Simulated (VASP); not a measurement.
```
Ag
1.0
    5.07960     0.00000     0.00000
    3.38640     3.78611     0.00000
    0.00000     0.00000    24.48481
Ag
10
Cartesian
  5.49032   2.45534   8.17783
  8.04438   3.59756   8.97065
  2.13499   0.95479   9.85833
  4.63996   2.07505  10.86517
  7.18126   3.21155  11.78575
  1.28474   0.57455  12.69906
  3.82603   1.71105  13.61965
  6.33101   2.83131  14.62648
  0.42161   0.18855  15.51416
  2.97568   1.33076  16.30699
```

Level of theory: PBE GGA, VASP's PBE PAW potentials (set 64) (plane waves; VASP 6.6.1). Numerical set-up: PREC = Normal, 400 eV cut-off, 7×7×1 Γ-centred mesh, first-order Methfessel-Paxton smearing of 0.10 eV, potentials Ag.

Predict the energy per atom (σ→0), band gap (on the k-mesh) with the smallest direct gap where there is one.

```json
{
  "band gap (on the k-mesh)": "none (metal, semimetal or under 0.01 eV)",
  "energy per atom (σ→0)": "-2.505 eV/atom"
}
```

Total energies compare only between runs with the same potentials, cut-off and functional.

The cell is a thin slab with vacuum, built from Ag (fcc): (210) face.
